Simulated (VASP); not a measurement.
## How smearing and k-mesh change a VASP run on NaHg2

A convergence test on NaHg2: the smearing and k-mesh. The atoms are off their equilibrium sites, so that forces can be compared too. The series runs use r2SCAN. The smearing tried: ISMEAR = 0, SIGMA = 0.01; ISMEAR = 0, SIGMA = 0.05; ISMEAR = 0, SIGMA = 0.1; ISMEAR = 0, SIGMA = 0.2; ISMEAR = 0, SIGMA = 0.5; ISMEAR = 2, SIGMA = 0.01; ISMEAR = 2, SIGMA = 0.05; ISMEAR = 2, SIGMA = 0.1; ISMEAR = 2, SIGMA = 0.2; ISMEAR = 2, SIGMA = 0.5; ISMEAR = -5. The k-mesh tried: 2 2 2; 2 2 3; 3 3 4; 4 4 5; 5 5 6; 6 6 8; 8 8 10; 10 10 13. The atoms of the start are displaced at random from the sites of a P6mm cell.

Calculated with VASP 6.6.1; r2SCAN; plane waves and PAW (Na_pv, Hg).

## Step 1: The starting structure

Symmetry: P1, No. 1, triclinic system. The conventional cell has a = 3.230 Å, b = 5.029 Å, c = 5.029 Å, α = 120.00°, β = 90.00°, γ = 90.00°. Na has 12 Hg at 3.23 to 3.44 Å and 2 Na at 3.23 Å nearest. Nearest to Hg lie 5 Hg at 2.86 to 3.23 Å and 6 Na at 3.23 to 3.44 Å. Nearest to Hg lie 5 Hg at 2.86 to 3.23 Å and 6 Na at 3.23 to 3.40 Å. Farther neighbours are not listed.

## Step 2: Smearing: ISMEAR = 0, SIGMA = 0.01

Smearing steadies the sum over the Fermi surface at the price of an entropy term. r2SCAN adds the kinetic-energy density, costs more than a GGA and is run with LASPH.

Contents of INCAR:

```
SYSTEM = NaHg2
PREC = Accurate
ENCUT = 400
EDIFF = 1E-06
NELM = 100
ISMEAR = 0
SIGMA = 0.01
LREAL = .FALSE.
ALGO = Normal
METAGGA = R2SCAN
LASPH = .TRUE.
NBANDS = 21
LORBIT = 11
LWAVE = .FALSE.
LCHARG = .FALSE.
KPAR = 4
ISIF = 2
```

Contents of POSCAR:

```
NaHg2
1.0
    5.0290000000      0.0000000000      0.0000000000
   -2.5145000000      4.3552417556      0.0000000000
    0.0000000000      0.0000000000      3.2304000000
Na Hg
1 2
Direct
    0.0167380000      0.0123420000      0.0252820000
    0.3373890000      0.6696810000      0.4848040000
    0.6682240000      0.3434590000      0.5059680000
```

Contents of KPOINTS:

```
Automatic mesh
0
Gamma
5 5 7
0 0 0
```

PAW data sets: Na_pv and Hg (PBE family, release 64).

The run is started by

```sh
mpirun -np 4 vasp_std
```

Output:

```text
[banner, memory and clock lines left out]
running    4 mpi-ranks, on    1 nodes
 distrk:  each k-point on    1 cores,    4 groups
 distr:  one band on    1 cores,    1 groups

 POSCAR found type information on POSCAR NaHg
 POSCAR found :  2 types and       3 ions
|                                                                             |
|               ----> ADVICE to this user running VASP <----                  |
|                                                                             |
|     You enforced a specific xc type in the INCAR file but a different       |
|     [... a line on the potential file left out ...]
|     I HOPE YOU KNOW WHAT YOU ARE DOING!                                     |
|                                                                             |

 LDA part: xc-table for (None), standard interpolation
 POSCAR, INCAR and KPOINTS ok, starting setup
 FFT: planning ... GRIDC
 FFT: planning ... GRID_SOFT
 FFT: planning ... GRID
 WAVECAR not read
 entering main loop
       N       E                     dE             d eps       ncg     rms          rms(c)
DAV:   1     0.134542918771E+03    0.13454E+03   -0.13060E+04  3696   0.135E+03
DAV:   2    -0.102106200898E+03   -0.23665E+03   -0.22358E+03  3774   0.380E+02
DAV:   3    -0.111619110488E+03   -0.95129E+01   -0.94240E+01  4352   0.855E+01
DAV:   4    -0.111707895919E+03   -0.88785E-01   -0.88745E-01  3891   0.814E+00
DAV:   5    -0.111709074697E+03   -0.11788E-02   -0.11788E-02  4256   0.891E-01    0.489E+00
DAV:   6    -0.103068215010E+03    0.86409E+01   -0.53445E+00  3961   0.246E+01    0.654E+00
DAV:   7    -0.103053244287E+03    0.14971E-01   -0.10637E-01  3866   0.360E+00    0.407E+00
DAV:   8    -0.103055716756E+03   -0.24725E-02   -0.10054E-01  3946   0.317E+00    0.368E-01
DAV:   9    -0.103055650631E+03    0.66125E-04   -0.43299E-03  4021   0.685E-01    0.219E-01
DAV:  10    -0.103055276389E+03    0.37424E-03   -0.54761E-03  3976   0.703E-01    0.527E-02
DAV:  11    -0.103055308314E+03   -0.31925E-04   -0.18687E-04  4021   0.107E-01    0.391E-02
DAV:  12    -0.103055263746E+03    0.44568E-04   -0.45358E-05  4051   0.652E-02    0.764E-03
DAV:  13    -0.103055255365E+03    0.83805E-05   -0.16415E-05  4026   0.389E-02    0.461E-03
DAV:  14    -0.103055250634E+03    0.47311E-05   -0.79710E-07  2248   0.945E-03    0.127E-03
DAV:  15    -0.103055249163E+03    0.14709E-05   -0.13098E-07  2123   0.354E-03    0.291E-04
DAV:  16    -0.103055248312E+03    0.85075E-06   -0.11285E-08  2043   0.902E-04
   1 F= -.10305525E+03 E0= -.10305517E+03  d E =-.152955E-03
```

Run time: 2.3 min. Hardware: 4 MPI ranks of AMD EPYC 7R43, shared host; peak memory 0.79 GiB; 9.2 min of CPU time.

The logs omit lines about the potential files and the build; timing stands in the text.

OUTCAR, selected parts (step 2):

```text
ion  position               nearest neighbor table
   1  0.017  0.012  0.025-   2 3.23   3 3.23   2 3.25   3 3.30   3 3.30   2 3.31
   2  0.337  0.670  0.485-   3 2.86   3 2.92   3 2.94   1 3.23   1 3.25   1 3.31
   3  0.668  0.343  0.506-   2 2.86   2 2.92   2 2.94   1 3.23   1 3.30   1 3.30

  LATTYP: Found a hexagonal cell.
 ALAT       =     5.0290000000
 C/A-ratio  =     0.6423543448

 Subroutine GETGRP returns: Found  1 space group operations
 (whereof  1 operations were pure point group operations)

The static configuration has the point symmetry C_1 .

 Found     88 irreducible k-points:

   k-points           NKPTS =     88   k-points in BZ     NKDIM =     88   number of bands    NBANDS=     21

   dimension x,y,z NGX =    36 NGY =   36 NGZ =   24
   dimension x,y,z NGXF=    72 NGYF=   72 NGZF=   48

   ENCUT  =  400.0 eV  29.40 Ry    5.42 a.u.   8.20  8.20  5.27*2*pi/ulx,y,z

   NELECT =      31.0000    total number of electrons

 k-points in reciprocal lattice and weights: Automatic mesh
   0.00000000  0.00000000  0.00000000       0.006
   0.20000000 -0.00000000  0.00000000       0.011
   0.00000000  0.20000000  0.00000000       0.011
  -0.20000000  0.20000000  0.00000000       0.011
   0.40000000  0.00000000  0.00000000       0.011
   0.00000000  0.40000000  0.00000000       0.011
  -0.40000000  0.40000000  0.00000000       0.011
   0.20000000  0.20000000  0.00000000       0.011
  -0.20000000  0.40000000  0.00000000       0.011
[...]
0.20000000  0.40000000  0.42857143       0.011
  -0.40000000 -0.40000000  0.42857143       0.011

 average (electrostatic) potential at core
       1 -52.7209       2 -46.7423       3 -46.7424

 E-fermi :   2.4757

 k-point     1 :       0.0000    0.0000    0.0000
  band No.  band energies     occupation
    ...
     11      -4.9718      2.00000
     12      -4.9190      2.00000
     13      -4.3886      2.00000
     14      -4.3350      2.00000
     15       2.3302      2.00000
     16       3.6246      0.00000
     17       3.7657      0.00000
     18       6.3059      0.00000
     19       6.4944      0.00000
     20       6.9712      0.00000
    ...

 k-point     2 :       0.2000   -0.0000    0.0000
  band No.  band energies     occupation
    ...
     11      -4.7628      2.00000
     12      -4.7453      2.00000
     13      -4.4158      2.00000
     14      -4.3228      2.00000
     15       0.2842      2.00000
     16       2.8176      0.00000
     17       4.2695      0.00000
     18       6.7483      0.00000
     19       7.7347      0.00000
     20       9.3474      0.00000
    ...

 k-point     3 :       0.0000    0.2000    0.0000
  band No.  band energies     occupation
    ...
     11      -4.7695      2.00000
     12      -4.7517      2.00000
     13      -4.4229      2.00000
     14      -4.3161      2.00000
     15       0.3016      2.00000
     16       2.8039      0.00000
     17       4.2574      0.00000
     18       6.7379      0.00000
     19       7.7689      0.00000
     20       9.3378      0.00000
    ...

  Total        0.1197034     -0.0462707      0.6279631     -0.0759576     -0.0057570      0.0444910
  in kB        2.7106090     -1.0477719     14.2198329     -1.7200136     -0.1303641      1.0074708
  external PRESSURE =       5.2942233 kB  Pullay stress =       0.0000000 kB

  energy-cutoff  :      400.00
  volume of cell :       70.75
      direct lattice vectors                 reciprocal lattice vectors
     5.029000000  0.000000000  0.000000000     0.198846689  0.114804190  0.000000000
    -2.514500000  4.355241756  0.000000000     0.000000000  0.229608379  0.000000000
     0.000000000  0.000000000  3.230400000     0.000000000  0.000000000  0.309559188

 POSITION                                       TOTAL-FORCE (eV/Angst)
 -----------------------------------------------------------------------------------
      0.05314      0.05375      0.08167        -0.097478     -0.033639     -0.089657
      0.01282      2.91662      1.56611        -0.034180      0.110391      0.052254
      2.49687      1.49585      1.63448         0.131658     -0.076752      0.037403
 -----------------------------------------------------------------------------------
    total drift:                               -0.030035      0.009969     -0.004155

  FREE ENERGIE OF THE ION-ELECTRON SYSTEM (eV)
  ---------------------------------------------------
  free  energy   TOTEN  =      -103.0552483123 eV

  energy  without entropy=     -103.0550953570  energy(sigma->0) =     -103.05517183

 total charge
# of ion       s       p       d       tot
------------------------------------------
    1        0.062   5.982   0.000   6.045
    2        0.894   0.328   9.287  10.510
    3        0.894   0.328   9.287  10.509
--------------------------------------------------
tot          1.851   6.638  18.574  27.064

[... 3 further parts left out ...]
```

This run has no spin polarisation. Its electron count is odd, so without a moment it is a metal by construction. The k-mesh is coarse for a metal. The PAW data sets were made with PBE, which is usual practice but a small mismatch for other functionals.

Numbers from this step:

```yaml
scf_cycles: 16
electrons: 31
bands: 21
irreducible_k_points: 88
symmetry_operations: 1
free_energy_toten: -103.0552 eV
energy_at_zero_smearing: -103.0552 eV
fermi_energy: 2.476 eV
pressure: 0.5294 GPa
metallic: yes
```

The series starts at -34.3517 eV an atom and 0.53 GPa, after 16 cycles in 2.3 min. The entropy term T·S comes to 0.05 meV an atom in size.

## Step 3: Smearing: ISMEAR = 0, SIGMA = 0.05

Changes to INCAR since step 2:

```diff
@@ -6,3 +6,3 @@
 ISMEAR = 0
-SIGMA = 0.01
+SIGMA = 0.05
 LREAL = .FALSE.
```

POSCAR is that of step 2.

KPOINTS is that of step 2.

The run is started by

```sh
mpirun -np 4 vasp_std
```

Output:

```text
[banner, memory and clock lines left out]
running    4 mpi-ranks, on    1 nodes
[...]
[... a notice as in an earlier step ...]

 LDA part: xc-table for (None), standard interpolation
 POSCAR, INCAR and KPOINTS ok, starting setup
[...]
entering main loop
       N       E                     dE             d eps       ncg     rms          rms(c)
DAV:   1     0.134542572179E+03    0.13454E+03   -0.13060E+04  3696   0.135E+03
DAV:   2    -0.102106582844E+03   -0.23665E+03   -0.22357E+03  3774   0.380E+02
DAV:   3    -0.111619982002E+03   -0.95134E+01   -0.94231E+01  4352   0.855E+01
DAV:   4    -0.111708709981E+03   -0.88728E-01   -0.88680E-01  3891   0.814E+00
[...]
DAV:  14    -0.103056318718E+03    0.40599E-05   -0.73504E-07  2153   0.901E-03    0.161E-03
DAV:  15    -0.103056317539E+03    0.11787E-05   -0.20372E-07  2138   0.435E-03    0.363E-04
DAV:  16    -0.103056316767E+03    0.77248E-06   -0.13188E-08  2058   0.119E-03
   1 F= -.10305632E+03 E0= -.10305528E+03  d E =-.206933E-02
```

Wall time 2.4 min (4 MPI ranks); peak memory 0.76 GiB.

Parts of OUTCAR (step 3):

```text
  Total        0.1379898     -0.0338217      0.6209727     -0.0873074      0.0076998      0.0180241
  in kB        3.1246937     -0.7658709     14.0615392     -1.9770223      0.1743563      0.4081436
  external PRESSURE =       5.4734540 kB  Pullay stress =       0.0000000 kB

 POSITION                                       TOTAL-FORCE (eV/Angst)
 -----------------------------------------------------------------------------------
      0.05314      0.05375      0.08167        -0.097400     -0.033749     -0.089606
      0.01282      2.91662      1.56611        -0.052667      0.115049      0.053028
      2.49687      1.49585      1.63448         0.150067     -0.081299      0.036578
 -----------------------------------------------------------------------------------
    total drift:                               -0.030014      0.009969     -0.004149

  FREE ENERGIE OF THE ION-ELECTRON SYSTEM (eV)
  ---------------------------------------------------
  free  energy   TOTEN  =      -103.0563167666 eV

  energy  without entropy=     -103.0542474411  energy(sigma->0) =     -103.05528210

[... 2 parts as in an earlier step ...]

[... 1 further part left out ...]
[key lines of the parts left out:]
E-fermi :   2.4855
```

Against the run before the energy at zero width moves by -0.04 meV an atom and the pressure by +0.02 GPa, after 16 cycles in 2.4 min. The entropy term T·S comes to 0.69 meV an atom in size.

## Step 4: Smearing: ISMEAR = 0, SIGMA = 0.1

Changes to INCAR since step 3:

```diff
@@ -6,3 +6,3 @@
 ISMEAR = 0
-SIGMA = 0.05
+SIGMA = 0.1
 LREAL = .FALSE.
```

POSCAR is that of step 3.

KPOINTS is that of step 3.

The run is started by

```sh
mpirun -np 4 vasp_std
```

Output:

```text
[... set-up lines as in an earlier step ...]
 entering main loop
       N       E                     dE             d eps       ncg     rms          rms(c)
DAV:   1     0.134541487970E+03    0.13454E+03   -0.13060E+04  3696   0.135E+03
DAV:   2    -0.102107861567E+03   -0.23665E+03   -0.22356E+03  3774   0.380E+02
DAV:   3    -0.111622423673E+03   -0.95146E+01   -0.94228E+01  4352   0.855E+01
DAV:   4    -0.111711040905E+03   -0.88617E-01   -0.88573E-01  3891   0.814E+00
[...]
DAV:  14    -0.103059181299E+03    0.38236E-05   -0.49772E-07  2153   0.739E-03    0.141E-03
DAV:  15    -0.103059180286E+03    0.10121E-05   -0.14134E-07  2113   0.364E-03    0.263E-04
DAV:  16    -0.103059179516E+03    0.77057E-06   -0.10044E-08  2063   0.104E-03
   1 F= -.10305918E+03 E0= -.10305574E+03  d E =-.688046E-02
```

Elapsed: 2.3 min, on 4 MPI ranks; peak memory 0.77 GiB.

OUTCAR, selected parts (step 4):

```text
  Total        0.2054290      0.0259859      0.5682775     -0.0948894      0.0099033      0.0155169
  in kB        4.6518118      0.5884351     12.8682901     -2.1487106      0.2242542      0.3513706
  external PRESSURE =       6.0361790 kB  Pullay stress =       0.0000000 kB

 POSITION                                       TOTAL-FORCE (eV/Angst)
 -----------------------------------------------------------------------------------
      0.05314      0.05375      0.08167        -0.097527     -0.033925     -0.089351
      0.01282      2.91662      1.56611        -0.067372      0.122833      0.054388
      2.49687      1.49585      1.63448         0.164899     -0.088907      0.034963
 -----------------------------------------------------------------------------------
    total drift:                               -0.030056      0.009983     -0.003941

  FREE ENERGIE OF THE ION-ELECTRON SYSTEM (eV)
  ---------------------------------------------------
  free  energy   TOTEN  =      -103.0591795159 eV

  energy  without entropy=     -103.0522990521  energy(sigma->0) =     -103.05573928

[... 2 parts as in an earlier step ...]

[... 1 further part left out ...]
[key lines of the parts left out:]
E-fermi :   2.4879
```

Against the run before the energy at zero width moves by -0.15 meV an atom and the pressure by +0.06 GPa, after 16 cycles in 2.3 min. The entropy term T·S comes to 2.29 meV an atom in size.

## Step 5: Smearing: ISMEAR = 0, SIGMA = 0.2

Changes to INCAR since step 4:

```diff
@@ -6,3 +6,3 @@
 ISMEAR = 0
-SIGMA = 0.1
+SIGMA = 0.2
 LREAL = .FALSE.
```

POSCAR is that of step 4.

KPOINTS is that of step 4.

The run is started by

```sh
mpirun -np 4 vasp_std
```

Output:

```text
[... set-up lines as in an earlier step ...]
 entering main loop
       N       E                     dE             d eps       ncg     rms          rms(c)
DAV:   1     0.134535740302E+03    0.13454E+03   -0.13060E+04  3696   0.135E+03
DAV:   2    -0.102113212294E+03   -0.23665E+03   -0.22357E+03  3774   0.380E+02
DAV:   3    -0.111629995831E+03   -0.95168E+01   -0.94235E+01  4352   0.855E+01
DAV:   4    -0.111718527459E+03   -0.88532E-01   -0.88498E-01  3891   0.814E+00
[...]
DAV:  13    -0.103068341137E+03    0.29801E-05   -0.28882E-06  3507   0.154E-02    0.394E-03
DAV:  14    -0.103068336917E+03    0.42203E-05   -0.57192E-07  2138   0.854E-03    0.965E-04
DAV:  15    -0.103068336480E+03    0.43630E-06   -0.72245E-08  2113   0.242E-03
   1 F= -.10306834E+03 E0= -.10305667E+03  d E =-.233234E-01
```

Elapsed: 2.2 min, on 4 MPI ranks; peak memory 0.77 GiB.

Parts of OUTCAR (step 5):

```text
  Total        0.2850176      0.0814062      0.5990771     -0.1073146      0.0100857      0.0153719
  in kB        6.4540457      1.8433919     13.5657275     -2.4300714      0.2283840      0.3480861
  external PRESSURE =       7.2877217 kB  Pullay stress =       0.0000000 kB

 POSITION                                       TOTAL-FORCE (eV/Angst)
 -----------------------------------------------------------------------------------
      0.05314      0.05375      0.08167        -0.097276     -0.033848     -0.088929
      0.01282      2.91662      1.56611        -0.075682      0.129486      0.056807
      2.49687      1.49585      1.63448         0.172958     -0.095638      0.032122
 -----------------------------------------------------------------------------------
    total drift:                               -0.030098      0.009965     -0.003631

  FREE ENERGIE OF THE ION-ELECTRON SYSTEM (eV)
  ---------------------------------------------------
  free  energy   TOTEN  =      -103.0683364803 eV

  energy  without entropy=     -103.0450130841  energy(sigma->0) =     -103.05667478

[... 2 parts as in an earlier step ...]

[... 1 further part left out ...]
[key lines of the parts left out:]
E-fermi :   2.4951
```

Against the run before the energy at zero width moves by -0.31 meV an atom and the pressure by +0.13 GPa, after 15 cycles in 2.2 min. The entropy term T·S comes to 7.77 meV an atom in size.

## Step 6: Smearing: ISMEAR = 0, SIGMA = 0.5

Changes to INCAR since step 5:

```diff
@@ -6,3 +6,3 @@
 ISMEAR = 0
-SIGMA = 0.2
+SIGMA = 0.5
 LREAL = .FALSE.
```

POSCAR is that of step 5.

KPOINTS is that of step 5.

The run is started by

```sh
mpirun -np 4 vasp_std
```

Output:

```text
[... set-up lines as in an earlier step ...]
 entering main loop
       N       E                     dE             d eps       ncg     rms          rms(c)
DAV:   1     0.134493131803E+03    0.13449E+03   -0.13060E+04  3696   0.135E+03
DAV:   2    -0.102157388500E+03   -0.23665E+03   -0.22367E+03  3774   0.380E+02
DAV:   3    -0.111677825044E+03   -0.95204E+01   -0.94248E+01  4352   0.856E+01
DAV:   4    -0.111766409411E+03   -0.88584E-01   -0.88544E-01  3891   0.814E+00
[...]
DAV:  13    -0.103124025118E+03    0.29998E-05   -0.24287E-06  3323   0.141E-02    0.373E-03
DAV:  14    -0.103124020667E+03    0.44509E-05   -0.56873E-07  2138   0.859E-03    0.760E-04
DAV:  15    -0.103124020510E+03    0.15656E-06   -0.50038E-08  2098   0.191E-03
   1 F= -.10312402E+03 E0= -.10306240E+03  d E =-.123236E+00
```

Elapsed: 2.4 min, on 4 MPI ranks; peak memory 0.76 GiB; 9.7 min of CPU time.

OUTCAR, selected parts (step 6):

```text
  Total        0.4199681      0.2012346      0.7426103     -0.1140905      0.0097052      0.0151016
  in kB        9.5099164      4.5568311     16.8159471     -2.5835073      0.2197685      0.3419654
  external PRESSURE =      10.2942315 kB  Pullay stress =       0.0000000 kB

 POSITION                                       TOTAL-FORCE (eV/Angst)
 -----------------------------------------------------------------------------------
      0.05314      0.05375      0.08167        -0.096578     -0.033642     -0.088268
      0.01282      2.91662      1.56611        -0.080809      0.133732      0.062898
      2.49687      1.49585      1.63448         0.177387     -0.100090      0.025371
 -----------------------------------------------------------------------------------
    total drift:                               -0.029932      0.009881     -0.002876

  FREE ENERGIE OF THE ION-ELECTRON SYSTEM (eV)
  ---------------------------------------------------
  free  energy   TOTEN  =      -103.1240205103 eV

  energy  without entropy=     -103.0007847704  energy(sigma->0) =     -103.06240264

[... 2 parts as in an earlier step ...]

[... 1 further part left out ...]
[key lines of the parts left out:]
E-fermi :   2.4855
```

Against the run before the energy at zero width moves by -1.91 meV an atom and the pressure by +0.30 GPa, after 15 cycles in 2.4 min. The entropy term T·S comes to 41.08 meV an atom in size.

(Continued in part 2 of 4.)

[Lines on the potential files, build, host, timing and source positions are cut from VASP's logs without a mark.]

[Logs are printed without paths, hosts, clocks, repeated set-up lines and the standing remarks that a program may print on its own settings, such as how far it seeks lower states.]

[Hosts, paths, dates, database ids (printed as entryN), source tags and the programs' standing remarks are cut or masked in the printed files.]

[A measured line is paired with the nearest computed mode of its activity, which favours agreement.]

[In band tables of VASP the shares of atoms and orbitals are scaled to a sum of 1 inside the atoms' spheres.]
